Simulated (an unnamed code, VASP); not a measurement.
# Te2Mo: VASP beside the unnamed code

Wanted: the spread between two codes on one cell, functional and k mesh. The cell is taken from a series of runs on this material, whose earlier steps may have relaxed, scaled, displaced or heated it; both programs get it as it stands.

Method: plane waves, with VASP 6.6.1 beside it; PBEsol, in the unnamed code.

### Step 1. The starting structure

The cell holds 3 atoms: 1 Mo and 2 Te. Cell: a = 3.430 Å, b = 3.353 Å, c = 30.424 Å, α = 90.0°, β = 90.0°, γ = 120.8°. Vacuum lies along c.

Coordinates:

```cif
data_structure
_symmetry_space_group_name_H-M 'P 1'
_symmetry_Int_Tables_number 1
_cell_length_a 3.4296
_cell_length_b 3.3527
_cell_length_c 30.4240
_cell_angle_alpha 90.000
_cell_angle_beta 90.000
_cell_angle_gamma 120.761
_cell_volume 300.61
loop_
_atom_site_label
_atom_site_type_symbol
_atom_site_fract_x
_atom_site_fract_y
_atom_site_fract_z
_atom_site_occupancy
Mo1 Mo 0.00000 0.00000 0.32869 1
Te2 Te 0.33662 0.67323 0.39072 1
Te3 Te 0.66338 0.32677 0.26666 1
```

### Step 2. VASP: zone-centre phonons, PBEsol

Second derivatives magnify differences that forces hide, and they need a tight electronic threshold.

Lines of VASP's logs that name or quote its potential files are left out.

Input file INCAR:

```
SYSTEM = Te2Mo
PREC = Accurate
ENCUT = 500
EDIFF = 1E-08
NELM = 120
ISMEAR = 1
SIGMA = 0.2
LREAL = .FALSE.
ALGO = Normal
GGA = PS
NBANDS = 19
LASPH = .TRUE.
LORBIT = 11
LWAVE = .FALSE.
LCHARG = .FALSE.
ISIF = 2
IBRION = 8
GGA_COMPAT = .FALSE.
NELMDL = -8
KPAR = 2
```

Input file POSCAR:

```
Te2Mo
1.0
    3.4296028271      0.0000000000      0.0000000000
   -1.7148014135      2.8810194780      0.0000000000
    0.0000000000      0.0000000000     30.4240000000
Mo Te
1 2
Direct
    0.0000000000      0.0000000000      0.3286878780
    0.3366161797      0.6732323594      0.3907187125
    0.6633838203      0.3267676406      0.2666570435
```

Input file KPOINTS:

```
Automatic mesh
0
Gamma
15 15 1
0 0 0
```

PAW data sets: Mo_sv and Te (PBE family, release 64).

Run with:

```
$ mpirun -np 2 vasp_std
```

Numbers of over 12 decimals in the logs are rounded to 6 here.

The log of the run:

```text
[banner, memory and clock lines left out]
running    2 mpi-ranks, on    1 nodes
 distrk:  each k-point on    1 cores,    2 groups
 distr:  one band on    1 cores,    1 groups

 POSCAR found type information on POSCAR MoTe
 POSCAR found :  2 types and       3 ions
|                                                                             |
|               ----> ADVICE to this user running VASP <----                  |
|                                                                             |
|     You enforced a specific xc type in the INCAR file but a different       |
|     [... a line on the potential file left out ...]
|     I HOPE YOU KNOW WHAT YOU ARE DOING!                                     |
|                                                                             |

 LDA part: xc-table for (Slater+PW92), standard interpolation
 POSCAR, INCAR and KPOINTS ok, starting setup
 FFT: planning ... GRIDC
 FFT: planning ... GRID_SOFT
 FFT: planning ... GRID
 WAVECAR not read
 entering main loop
       N       E                     dE             d eps       ncg     rms          rms(c)
DAV:   1     0.130688369252E+03    0.13069E+03   -0.12084E+04  3456   0.974E+02
DAV:   2    -0.933030362074E+01   -0.14002E+03   -0.13749E+03  3428   0.195E+02
DAV:   3    -0.196082211628E+02   -0.10278E+02   -0.10143E+02  3385   0.467E+01
DAV:   4    -0.198194872606E+02   -0.21127E+00   -0.21081E+00  3642   0.686E+00
DAV:   5    -0.198218379890E+02   -0.23507E-02   -0.23497E-02  3382   0.799E-01
DAV:   6    -0.198218990781E+02   -0.61089E-04   -0.61089E-04  3640   0.103E-01
DAV:   7    -0.198218999267E+02   -0.84857E-06   -0.84846E-06  3391   0.121E-02
DAV:   8    -0.198218999525E+02   -0.25786E-07   -0.25426E-07  3689   0.158E-03    0.170E+01
DAV:   9    -0.193153255104E+02    0.50657E+00   -0.33068E+00  2581   0.110E+01    0.630E+00
DAV:  10    -0.193620947804E+02   -0.46769E-01   -0.43434E+00  2608   0.906E+00    0.429E+00
DAV:  11    -0.190804049934E+02    0.28169E+00   -0.16378E+00  2550   0.615E+00    0.156E+00
DAV:  12    -0.190864223667E+02   -0.60174E-02   -0.94656E-02  2947   0.161E+00    0.102E+00
DAV:  13    -0.190778110948E+02    0.86113E-02   -0.60035E-02  2683   0.142E+00    0.211E-01
DAV:  14    -0.190776565630E+02    0.15453E-03   -0.23441E-03  2804   0.307E-01    0.116E-01
[...]
DAV:  25    -0.190783981468E+02   -0.27583E-05   -0.26570E-08  2578   0.572E-04    0.734E-04
DAV:  26    -0.190783996165E+02   -0.14697E-05   -0.20894E-08  2608   0.429E-04    0.671E-04
DAV:  27    -0.190784008779E+02   -0.12614E-05   -0.29156E-08  2301   0.811E-04    0.501E-04
DAV:  28    -0.190784011756E+02   -0.29771E-06   -0.17931E-09  2288   0.183E-04    0.276E-04
DAV:  29    -0.190784013276E+02   -0.15204E-06   -0.17987E-09  2139   0.237E-04    0.534E-05
DAV:  30    -0.190784013590E+02   -0.31376E-07    0.52753E-10  1947   0.877E-05    0.582E-05
DAV:  31    -0.190784013737E+02   -0.14737E-07    0.83797E-10  1779   0.341E-05    0.140E-05
DAV:  32    -0.190784013773E+02   -0.35752E-08    0.89724E-10  1656   0.156E-05
   1 F= -.19078401E+02 E0= -.19081009E+02  d E =0.782155E-02
 Linear response reoptimize wavefunctions to high precision
DAV:   1    -0.190784013787E+02   -0.14265E-08    0.91295E-10  1901   0.856E-06
DAV:   2    -0.190784013788E+02   -0.41837E-10    0.91691E-10  1553   0.309E-06
 Linear response DOF=           6
 Linear response progress:
  Degree of freedom:   1/  6
       N       E                     dE             d eps       ncg     rms          rms(c)
RMM:   1    -0.777847323262E+00   -0.77785E+00    0.41484E+00  2612   0.211E+01
RMM:   2    -0.574995050637E+00    0.20285E+00   -0.30891E-01  3687   0.383E+00    0.112E-01
RMM:   3    -0.575681226855E+00   -0.68618E-03   -0.56456E-03  4808   0.511E-01    0.579E-02
RMM:   4    -0.575054458155E+00    0.62677E-03   -0.42651E-04  5366   0.134E-01    0.233E-02
RMM:   5    -0.574881065283E+00    0.17339E-03   -0.69847E-05  5432   0.444E-02    0.437E-03
RMM:   6    -0.574924229774E+00   -0.43164E-04   -0.13510E-05  5220   0.156E-02    0.230E-03
RMM:   7    -0.574934999274E+00   -0.10770E-04   -0.11539E-05  5312   0.689E-03    0.117E-03
RMM:   8    -0.574950864967E+00   -0.15866E-04   -0.10427E-06  5064   0.368E-03    0.577E-04
RMM:   9    -0.574953963256E+00   -0.30983E-05   -0.59889E-07  5290   0.172E-03    0.716E-05
RMM:  10    -0.574954054026E+00   -0.90770E-07   -0.19444E-06  5828   0.896E-04    0.878E-05
RMM:  11    -0.574954589009E+00   -0.53498E-06   -0.64915E-08  5590   0.505E-04    0.551E-05
RMM:  12    -0.574955479140E+00   -0.89013E-06   -0.19011E-07  5257   0.331E-04    0.123E-05
RMM:  13    -0.574955629164E+00   -0.15002E-06    0.12575E-07  6031   0.175E-04    0.843E-06
RMM:  14    -0.574955783552E+00   -0.15439E-06   -0.44908E-08  5582   0.104E-04    0.390E-06
RMM:  15    -0.574955905341E+00   -0.12179E-06    0.83905E-08  5629   0.647E-05    0.888E-07
RMM:  16    -0.574955921880E+00   -0.16539E-07   -0.81590E-09  5894   0.371E-05    0.816E-07
RMM:  17    -0.574955936126E+00   -0.14246E-07   -0.35936E-08  5064   0.227E-05    0.110E-06
RMM:  18    -0.574955961621E+00   -0.25495E-07    0.76283E-09  5207   0.153E-05    0.495E-07
RMM:  19    -0.574955987080E+00   -0.25459E-07   -0.55387E-09  5185   0.104E-05    0.365E-07
RMM:  20    -0.574955982835E+00    0.42442E-08    0.58332E-09  3375   0.622E-06    0.111E-07
[...]
RMM:  12    -0.570288994808E+00   -0.23400E-06   -0.20511E-07  5699   0.319E-04    0.233E-05
RMM:  13    -0.570289356908E+00   -0.36210E-06   -0.23064E-07  5516   0.185E-04    0.877E-06
RMM:  14    -0.570289556455E+00   -0.19955E-06   -0.93187E-08  5698   0.109E-04    0.366E-06
RMM:  15    -0.570289625118E+00   -0.68663E-07   -0.40268E-08  5891   0.646E-05    0.181E-06
RMM:  16    -0.570289678931E+00   -0.53814E-07   -0.32522E-08  5675   0.392E-05    0.244E-06
RMM:  17    -0.570289708719E+00   -0.29787E-07   -0.19068E-09  5650   0.241E-05    0.231E-06
RMM:  18    -0.570289676445E+00    0.32273E-07   -0.73673E-09  4617   0.158E-05    0.192E-06
RMM:  19    -0.570289759680E+00   -0.83234E-07   -0.13144E-08  4996   0.145E-05    0.224E-06
 first order change of Fermi-energy   0.23221E-02
 force on displaced ion       1 direction 2 :  -0.000  -8.995  -0.304
 Linear response progress:
  Degree of freedom:   3/  6
       N       E                     dE             d eps       ncg     rms          rms(c)
RMM:   1    -0.930343788658E+00   -0.93034E+00    0.47211E+00  2500   0.218E+01
RMM:   2    -0.733367534149E+00    0.19698E+00   -0.32270E-01  3724   0.377E+00    0.141E-01
RMM:   3    -0.733578145085E+00   -0.21061E-03   -0.52023E-03  4663   0.516E-01    0.818E-02
RMM:   4    -0.732950249832E+00    0.62790E-03   -0.47889E-04  5337   0.140E-01    0.466E-02
RMM:   5    -0.732631376200E+00    0.31887E-03   -0.76631E-05  4837   0.502E-02    0.172E-02
RMM:   6    -0.732607874094E+00    0.23502E-04   -0.21571E-05  5541   0.192E-02    0.487E-03
RMM:   7    -0.732631633162E+00   -0.23759E-04   -0.34434E-06  4891   0.792E-03    0.364E-03
RMM:   8    -0.732634026192E+00   -0.23930E-05   -0.13053E-06  5562   0.277E-03    0.341E-03
RMM:   9    -0.732634117387E+00   -0.91195E-07    0.11570E-06  5769   0.112E-03    0.351E-03
RMM:  10    -0.732632659764E+00    0.14576E-05    0.32386E-07  5282   0.714E-04    0.400E-03
 first order change of Fermi-energy   0.13246E-02
 force on displaced ion       1 direction 3 :  -0.000  -0.308 -15.505
 Linear response progress:
  Degree of freedom:   4/  6
       N       E                     dE             d eps       ncg     rms          rms(c)
RMM:   1    -0.387330959269E-01   -0.38733E-01   -0.16024E-02 10590   0.916E-01
RMM:   2    -0.352698646854E-01    0.34632E-02   -0.38922E-03  7301   0.298E-01    0.685E-02
RMM:   3    -0.353268220607E-01   -0.56957E-04   -0.27418E-04  7373   0.725E-02    0.386E-02
RMM:   4    -0.353324981086E-01   -0.56760E-05   -0.21325E-05  7597   0.228E-02    0.238E-02
RMM:   5    -0.353423413987E-01   -0.98433E-05   -0.66603E-06  7199   0.153E-02    0.259E-03
RMM:   6    -0.353368087016E-01    0.55327E-05   -0.40261E-07  7779   0.392E-03    0.849E-04
RMM:   7    -0.353343691504E-01    0.24396E-05    0.16288E-08  7466   0.113E-03    0.600E-04
RMM:   8    -0.353338939780E-01    0.47517E-06   -0.89795E-09  7331   0.497E-04    0.451E-04
RMM:   9    -0.353336766302E-01    0.21735E-06   -0.57472E-09  7624   0.218E-04    0.774E-05
RMM:  10    -0.353336583319E-01    0.18298E-07   -0.46838E-09  8278   0.686E-05    0.329E-05
RMM:  11    -0.353336498352E-01    0.84966E-08   -0.43243E-09  7806   0.157E-05    0.153E-05
 first order change of Fermi-energy  -0.23051E-03
 force on displaced ion       2 direction 1 :  -5.053   0.002   0.004
 Linear response progress:
  Degree of freedom:   5/  6
       N       E                     dE             d eps       ncg     rms          rms(c)
RMM:   1    -0.378388749003E-01   -0.37839E-01   -0.18241E-02  6003   0.902E-01
RMM:   2    -0.343906959513E-01    0.34482E-02   -0.38247E-03  4114   0.291E-01    0.676E-02
RMM:   3    -0.344456384672E-01   -0.54943E-04   -0.27028E-04  4126   0.699E-02    0.379E-02
RMM:   4    -0.344495907875E-01   -0.39523E-05   -0.20467E-05  4259   0.225E-02    0.234E-02
RMM:   5    -0.344574737723E-01   -0.78830E-05   -0.71423E-06  3891   0.178E-02    0.983E-03
RMM:   6    -0.344555674876E-01    0.19063E-05   -0.36682E-06  3869   0.103E-02    0.181E-03
RMM:   7    -0.344506933958E-01    0.48741E-05   -0.39060E-07  4466   0.302E-03    0.673E-04
RMM:   8    -0.344492091770E-01    0.14842E-05   -0.44755E-08  4478   0.621E-04    0.484E-04
RMM:   9    -0.344490186049E-01    0.19057E-06    0.15693E-08  4312   0.208E-04    0.221E-04
RMM:  10    -0.344488968727E-01    0.12173E-06    0.75575E-09  4484   0.104E-04    0.356E-05
RMM:  11    -0.344488511369E-01    0.45736E-07    0.33827E-10  4573   0.259E-05    0.923E-06
RMM:  12    -0.344488553700E-01   -0.42330E-08   -0.28314E-09  4324   0.104E-05    0.456E-06
 first order change of Fermi-energy  -0.25474E-01
 force on displaced ion       2 direction 2 :  -0.000  -5.263  -0.162
 Linear response progress:
  Degree of freedom:   6/  6
       N       E                     dE             d eps       ncg     rms          rms(c)
RMM:   1    -0.957313127854E-01   -0.95731E-01    0.20406E-02  6028   0.114E+00
RMM:   2    -0.907249382528E-01    0.50064E-02   -0.64650E-03  4201   0.370E-01    0.202E-01
RMM:   3    -0.906695326963E-01    0.55406E-04   -0.98319E-04  3811   0.173E-01    0.183E-01
RMM:   4    -0.906192880274E-01    0.50245E-04   -0.22906E-04  3822   0.859E-02    0.111E-01
RMM:   5    -0.906667616098E-01   -0.47474E-04   -0.13681E-04  3834   0.664E-02    0.934E-02
RMM:   6    -0.906446172407E-01    0.22144E-04   -0.90780E-05  3791   0.572E-02    0.856E-03
RMM:   7    -0.906461853602E-01   -0.15681E-05   -0.84172E-06  4383   0.151E-02    0.816E-03
RMM:   8    -0.906440156505E-01    0.21697E-05   -0.72197E-07  4097   0.452E-03    0.299E-03
RMM:   9    -0.906451808571E-01   -0.11652E-05   -0.11711E-07  4229   0.140E-03    0.276E-03
RMM:  10    -0.906475651186E-01   -0.23843E-05   -0.30105E-08  3993   0.872E-04    0.585E-04
RMM:  11    -0.906486411840E-01   -0.10761E-05   -0.40125E-09  4352   0.295E-04    0.161E-04
RMM:  12    -0.906508565111E-01   -0.22153E-05   -0.24380E-08  4281   0.502E-04    0.286E-04
RMM:  13    -0.906513265283E-01   -0.47002E-06   -0.36904E-08  4361   0.153E-04    0.469E-04
RMM:  14    -0.906518549316E-01   -0.52840E-06   -0.14980E-08  4495   0.250E-04    0.276E-05
RMM:  15    -0.906519558861E-01   -0.10095E-06   -0.44559E-08  4506   0.950E-05    0.998E-05
RMM:  16    -0.906519452940E-01    0.10592E-07   -0.50053E-08  4523   0.810E-05    0.782E-05
RMM:  17    -0.906519409925E-01    0.43015E-08   -0.33287E-08  4484   0.422E-05    0.217E-05
 first order change of Fermi-energy  -0.24102E+00
 force on displaced ion       2 direction 3 :  -0.000  -0.165 -10.433
 Linear response finished
```

OUTCAR, selected parts (step 2):

```text
ion  position               nearest neighbor table
   1  0.000  0.000  0.329-   3 2.71   2 2.71   3 2.72   2 2.72   3 2.72   2 2.72
   2  0.337  0.673  0.391-   1 2.71   1 2.72   1 2.72
   3  0.663  0.327  0.267-   1 2.71   1 2.72   1 2.72

  LATTYP: Found a base centered orthorhombic cell.
 ALAT       =     3.4296028271
 B/A-ratio  =     1.6800892834
 C/A-ratio  =     8.8709980525

 Subroutine GETGRP returns: Found  4 space group operations
 (whereof  2 operations were pure point group operations)

The static configuration has the point symmetry C_1h.
 The point group associated with its full space group is C_2h.

 Found     64 irreducible k-points:

   k-points           NKPTS =     64   k-points in BZ     NKDIM =     64   number of bands    NBANDS=     19

   dimension x,y,z NGX =    28 NGY =   24 NGZ =  224
   dimension x,y,z NGXF=    56 NGYF=   48 NGZF=  448

   ENCUT  =  500.0 eV  36.75 Ry    6.06 a.u.   6.25  6.11 55.47*2*pi/ulx,y,z

   NELECT =      26.0000    total number of electrons

 k-points in reciprocal lattice and weights: Automatic mesh
   0.00000000  0.00000000  0.00000000       0.004
   0.06666667  0.00000000  0.00000000       0.018
   0.13333333  0.00000000  0.00000000       0.018
   0.20000000  0.00000000  0.00000000       0.018
   0.26666667  0.00000000  0.00000000       0.018
   0.33333333  0.00000000  0.00000000       0.018
   0.40000000  0.00000000  0.00000000       0.018
   0.46666667 -0.00000000  0.00000000       0.018
   0.00000000  0.06666667  0.00000000       0.009
[...]
0.00000000  0.46666667  0.00000000       0.009
   0.06666667  0.46666667  0.00000000       0.009

 average (electrostatic) potential at core
       1 -82.7538       2 -95.6422       3 -95.6422

  Total        0.0739968      2.1995260      0.0950773      0.0000000      0.0009390      0.0000000
  in kB        0.3943821     11.7228537      0.5067350      0.0000000      0.0050045      0.0000000
  external PRESSURE =       4.2079903 kB  Pullay stress =       0.0000000 kB

  energy-cutoff  :      500.00
  volume of cell :      300.61
      direct lattice vectors                 reciprocal lattice vectors
     3.429602827  0.000000000  0.000000000     0.291578953  0.173549677  0.000000000
    -1.714801414  2.881019478  0.000000000     0.000000000  0.347099354  0.000000000
     0.000000000  0.000000000 30.424000000     0.000000000  0.000000000  0.032868788

 POSITION                                       TOTAL-FORCE (eV/Angst)
 -----------------------------------------------------------------------------------
      0.00000      0.00000     10.00000         0.000000      0.000000     -0.000000
      0.00000      1.93960     11.88723         0.000000      0.000392      0.027458
      1.71480      0.94142      8.11277        -0.000000     -0.000392     -0.027458
 -----------------------------------------------------------------------------------
    total drift:                                0.000000     -0.000000      0.000068

 Eigenvectors and eigenvalues of the dynamical matrix
 ----------------------------------------------------

   1 f  =    7.409165 THz    46.553157 2PiTHz  247.143146 cm-1    30.641831 meV
             X         Y         Z           dx          dy          dz
      0.000000  0.000000 10.000000    -0.000000   -0.038841   -0.847748
      0.000000  1.939596 11.887226     0.000000    0.016650    0.373671
      1.714801  0.941424  8.112774     0.000000    0.016650    0.373671

   2 f  =    5.610392 THz    35.251136 2PiTHz  187.142550 cm-1    23.202709 meV
             X         Y         Z           dx          dy          dz
      0.000000  0.000000 10.000000    -0.000000   -0.851655    0.038323
      0.000000  1.939596 11.887226     0.000000    0.369203   -0.017241
      1.714801  0.941424  8.112774     0.000000    0.369203   -0.017241

   3 f  =    5.429161 THz    34.112425 2PiTHz  181.097320 cm-1    22.453196 meV
             X         Y         Z           dx          dy          dz
      0.000000  0.000000 10.000000    -0.852580    0.000000   -0.000000
      0.000000  1.939596 11.887226     0.369532   -0.000000    0.000000
      1.714801  0.941424  8.112774     0.369532   -0.000000    0.000000

   4 f  =    4.962772 THz    31.182017 2PiTHz  165.540260 cm-1    20.524367 meV
             X         Y         Z           dx          dy          dz
      0.000000  0.000000 10.000000    -0.000000   -0.000000   -0.000000
      0.000000  1.939596 11.887226     0.000000    0.018582    0.706863
      1.714801  0.941424  8.112774    -0.000000   -0.018582   -0.706863

   5 f  =    3.396933 THz    21.343561 2PiTHz  113.309496 cm-1    14.048581 meV
             X         Y         Z           dx          dy          dz
      0.000000  0.000000 10.000000     0.000000    0.000000    0.000000
      0.000000  1.939596 11.887226    -0.000000   -0.706863    0.018582
      1.714801  0.941424  8.112774     0.000000    0.706863   -0.018582

   6 f  =    3.362491 THz    21.127157 2PiTHz  112.160643 cm-1    13.906141 meV
             X         Y         Z           dx          dy          dz
      0.000000  0.000000 10.000000    -0.000000    0.000000   -0.000000
      0.000000  1.939596 11.887226    -0.707107    0.000000   -0.000000
      1.714801  0.941424  8.112774     0.707107   -0.000000    0.000000

   7 f/i=    0.000379 THz     0.002379 2PiTHz    0.012632 cm-1     0.001566 meV
             X         Y         Z           dx          dy          dz
      0.000000  0.000000 10.000000    -0.000000    0.522410    0.015867
      0.000000  1.939596 11.887226    -0.000000    0.602564    0.018299
      1.714801  0.941424  8.112774    -0.000000    0.602564    0.018299

   8 f/i=    0.000715 THz     0.004490 2PiTHz    0.023835 cm-1     0.002955 meV
             X         Y         Z           dx          dy          dz
      0.000000  0.000000 10.000000     0.522596    0.000000    0.000000
      0.000000  1.939596 11.887226     0.602865    0.000000    0.000000
      1.714801  0.941424  8.112774     0.602865    0.000000    0.000000

   9 f/i=    0.054911 THz     0.345013 2PiTHz    1.831619 cm-1     0.227092 meV
             X         Y         Z           dx          dy          dz
      0.000000  0.000000 10.000000    -0.000000   -0.016222    0.528775
      0.000000  1.939596 11.887226    -0.000000   -0.018144    0.599781
      1.714801  0.941424  8.112774    -0.000000   -0.018144    0.599781

 ELASTIC MODULI CONTR FROM IONIC RELAXATION (kBar)
 Direction    XX          YY          ZZ          XY          YZ          ZX
 --------------------------------------------------------------------------------
 XX         -99.5100    -52.0765   -193.2567     -0.0000     67.6325      0.0000
 YY         -52.0765    -99.7028   -191.1569     -0.0000    -76.1687     -0.0000
 ZZ        -193.2567   -191.1569   -487.1723     -0.0000     -7.2707     -0.0000
 XY          -0.0000     -0.0000     -0.0000    -22.3830     -0.0000     64.1242
 YZ          67.6325    -76.1687     -7.2707     -0.0000   -217.7586     -0.0000
 ZX           0.0000     -0.0000     -0.0000     64.1242     -0.0000   -183.7072
 --------------------------------------------------------------------------------
```

This run has no spin polarisation, so a moment on Mo, if there is one, isn't seen.

(Part 1 of 2 ends here.)

[Lines on the potential files, build, host, timing and source positions are cut from VASP's logs without a mark.]

[Logs are printed without paths, hosts, clocks, repeated set-up lines and the standing remarks that a program may print on its own settings, such as how far it seeks lower states.]

[Hosts, paths, dates, database ids (printed as entryN), source tags and the programs' standing remarks are cut or masked in the printed files.]

[VASP runs that did not converge can be left out without a line of their own.]
